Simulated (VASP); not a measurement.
# Al₈C: nudged elastic band

Al₈C, defect, 9 atoms in the cell. PBE, nudged elastic band; PAW potentials Al, C (PBE set).

Path: an interstitial C atom hops to the next site of its kind; Moving images: 1.

## Input

INCAR.step1:
```
SYSTEM = Al8C
  PREC = Normal
  ENCUT = 400
  EDIFF = 1E-6
  ISMEAR = 1
  SIGMA = 0.1
  LREAL = .FALSE.
  LASPH = .TRUE.
  NELM = 100
  ALGO = Normal
  LWAVE = .FALSE.
  LCHARG = .FALSE.
  IBRION = 2
  NSW = 100
  ISIF = 2
  EDIFFG = -0.02
  POTIM = 0.5
  KPAR = 8
```

INCAR.step3, as INCAR.step1 but for:
```
- IBRION = 2
- ISIF = 2
- EDIFFG = -0.02
- POTIM = 0.5
+ IBRION = 1
+ POTIM = 0.3
+ EDIFFG = -0.05
+ SPRING = -5
+ IMAGES = 1
```

KPOINTS:
```
k-points
0
Gamma
  7 7 7
```

00/POSCAR:
```
Al8C
1.0
   -4.2186830272      2.4356577814      4.8668500000
    4.2186830272     -2.4356577814      4.8668500000
    1.4062276758      2.4356577814     -4.8668500000
Al C
8 1
Direct
    0.4720886468      0.2994149800      0.5131329929
    0.9589556539      0.7862819872      0.4868670071
    0.9534198354      0.2965483371      0.0000000000
    0.4717047204      0.8030925178      0.0000000000
    0.5279113532      0.7005850200      0.4868670071
    0.0410443461      0.2137180129      0.5131329929
    0.0465801647      0.7034516629      0.0000000000
    0.5282952796      0.1969074822      0.0000000000
    0.0000000000      0.0000000000      0.0000000000
```

01/POSCAR:
```
Al8C
1.0
   -4.2186830272      2.4356577814      4.8668500000
    4.2186830272     -2.4356577814      4.8668500000
    1.4062276758      2.4356577814     -4.8668500000
Al C
8 1
Direct
    0.4674909302      0.2962682568      0.4926662018
    0.9748213954      0.8035941937      0.5073246920
    0.9645914464      0.2999441362      0.0000000014
    0.4785706366      0.8141887820     -0.0000009249
    0.5071490417      0.6997534601      0.4278804936
    0.0794332709      0.2722701572      0.5726813576
    0.0805264239      0.7002062277     -0.0000101053
    0.5582479661      0.2259316733      0.0014201675
   -0.1108311112     -0.1121568869     -0.0019618837
```

02/POSCAR:
```
Al8C
1.0
   -4.2186830272      2.4356577814      4.8668500000
    4.2186830272     -2.4356577814      4.8668500000
    1.4062276758      2.4356577814     -4.8668500000
Al C
8 1
Direct
    0.4783565833      0.3056797420      0.4868732201
    0.9914833633      0.8188065220      0.5131267799
    0.9746494610      0.3060297707      0.0000000000
    0.4812419340      0.8243650653      0.0000000000
    0.5640721923      0.7367490336      0.4868732201
    0.0771989722      0.2498758135      0.5131267799
    0.0743136216      0.7311904904      0.0000000000
    0.5809060947      0.2495257848      0.0000000000
   -0.2222222222     -0.2222222222      0.0000000000
```

POSCAR.step1:
```
Al8C
1.0
   -4.2186830272      2.4356577814      4.8668500000
    4.2186830272     -2.4356577814      4.8668500000
    1.4062276758      2.4356577814     -4.8668500000
Al C
8 1
Direct
    0.4583333334      0.2916666666      0.5000000000
    0.9583333334      0.7916666667      0.5000000000
    0.9583333334      0.2916666666      0.0000000000
    0.4583333333      0.7916666667      0.0000000000
    0.5416666666      0.7083333334      0.5000000000
    0.0416666666      0.2083333334      0.5000000000
    0.0416666667      0.7083333334      0.0000000000
    0.5416666667      0.2083333333      0.0000000000
    0.0000000000      0.0000000000      0.0000000000
```

POSCAR.step2:
```
Al8C
1.0
   -4.2186830272      2.4356577814      4.8668500000
    4.2186830272     -2.4356577814      4.8668500000
    1.4062276758      2.4356577814     -4.8668500000
Al C
8 1
Direct
    0.4583333334      0.2916666666      0.5000000000
    0.9583333334      0.7916666667      0.5000000000
    0.9583333334      0.2916666666      0.0000000000
    0.4583333333      0.7916666667      0.0000000000
    0.5416666666      0.7083333334      0.5000000000
    0.0416666666      0.2083333334      0.5000000000
    0.0416666667      0.7083333334      0.0000000000
    0.5416666667      0.2083333333      0.0000000000
   -0.2500000000     -0.2500000000      0.0000000000
```

Commands (each step's output is kept before the next begins):
```
cat potpaw_PBE.64/Al/POTCAR potpaw_PBE.64/C/POTCAR > POTCAR
cp INCAR.step1 INCAR
cp POSCAR.step1 POSCAR
mpirun -np 8 vasp_std > vasp.out
cp POSCAR.step2 POSCAR
mpirun -np 8 vasp_std > vasp.out
# 00 and 02 hold the relaxed ends, the second shifted as a whole so that the mean position stays; the images between are interpolated (pair-distance (IDPP))
cp INCAR.step3 INCAR
mpirun -np 8 vasp_std > vasp.out
```

## Result

- Barrier (eV): 2.591
- Barrier of the reverse step (eV): 2.591
- Energy of the second end over the first (eV): 0.000
- Top of the path (share of its length): 0.50
- Length of the path (Å): 2.40
- Steps of the band: 5
- Ionic steps, all stages: 24
- Electronic steps, all stages: 177

Energy along the relaxed band:

| Image | Distance along the path (Å) | Energy above the first end (eV) | Slope along the path (eV/Å) | Largest force across the path (eV/Å) |
|---|---|---|---|---|
| 0 | 0.000 | 0.000 | relaxed end |  |
| 1 | 1.199 | 2.591 | 0.014 | 0.046 |
| 2 | 2.399 | 0.000 | relaxed end |  |

The two ends have the same energy within 0.01 eV.

Limits: the cell holds 9 atoms, so the vacancy or interstitial meets its own images and the barrier isn't that of a lone defect; the middle image stays on the straight, symmetric line between the sites; a way around it wasn't tried; a single image in the middle can't show two humps with a dip between them, and says nothing of the springs.

VASP 6.6.1 took 410 s on 8 cores (Intel Xeon Platinum 8259CL @ 2.50GHz (Skylake/Cascade Lake)), a shared host.
